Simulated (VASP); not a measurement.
MnO₂ (rutile): the cohesive energy from VASP (plane waves, PAW) at several levels of theory. Atoms are spin-polarised in a large box without symmetry, with the spin fixed by Hund's rule, and may not be in the lowest state of each functional; no zero-point energy is added.

| level | cohesive energy (eV/atom) |
|---|---|
| LDA | 6.38 |
| PBE | 5.00 |
| PBEsol | 5.48 |
| revPBE | 4.55 |
| RPBE | 4.48 |
| PW91 | 5.19 |
| PBE-D3(BJ) | 5.16 |

The cell of the LDA run:

```yaml
crystal:
  lattice:
    - [4.33471, 0.00000, 0.00000]
    - [0.00000, 4.33471, 0.00000]
    - [0.00000, 0.00000, 2.78496]
  atoms:
    - { symbol: Mn, position: [0.00000, 0.00000, 0.00000], spin: 2.1 }
    - { symbol: Mn, position: [0.50000, 0.50000, 0.50000], spin: -2.1 }
    - { symbol: O, position: [0.30169, 0.30169, 0.00000] }
    - { symbol: O, position: [0.80169, 0.19831, 0.50000] }
    - { symbol: O, position: [0.19831, 0.80169, 0.50000] }
    - { symbol: O, position: [0.69831, 0.69831, 0.00000] }
```

Only levels that ran to the end are used. Left out are those held back, those with too coarse a band path, GW runs whose mesh misses a band edge, hybrids' fits of cells that aren't cubic and levels without matching references; a question may draw on a part of the rest.
